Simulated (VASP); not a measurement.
A convergence study with VASP on P (space group P1): one setting is varied, all else stays as given below, so the limit is that of these other settings. ε∞ is the independent-particle value.

```yaml
crystal:
  lattice:
    - [1.65500, -5.24000, 0.00000]
    - [1.65500, 5.24000, 0.00000]
    - [0.00000, 0.00000, 4.38000]
  atoms:
    - { symbol: P, position: [0.09899, 0.89867, 0.91784] }
    - { symbol: P, position: [0.39616, 0.60133, 0.41118] }
    - { symbol: P, position: [0.59473, 0.38986, 0.58512] }
    - { symbol: P, position: [0.91013, 0.11014, 0.08587] }
```

These are PBE GGA, VASP's PBE PAW potentials (set 64) (plane waves; VASP 6.6.1) values and carry that method's errors. The tightest run used: 550 eV cut-off, 6×6×4 Γ-centred mesh, Gaussian smearing of 0.050 eV, potentials P.

```json
[
 {"setting": "NBANDS = 11", "mean ε∞": "14.14", "bands": "11"},
 {"setting": "NBANDS = 12", "mean ε∞": "18.77", "bands": "12"},
 {"setting": "NBANDS = 14", "mean ε∞": "21.13", "bands": "14"},
 {"setting": "NBANDS = 18", "mean ε∞": "22.63", "bands": "18"}
]
```

### Question
These are the cheaper rows. Estimate the results at NBANDS = 138, and how far the last row shown lies from them.

### Answer

| quantity | tightest run | last row shown is off by |
|---|---|---|
| mean ε∞ | 22.93 | -0.30 |

The structure is that of black phosphorus. PBE nearly closes its gap, so ε∞ also depends strongly on the k-mesh, which was held fixed here: the limit is one in bands only, not a converged dielectric constant. The cell was not relaxed at this level, atoms are displaced from their ideal sites.
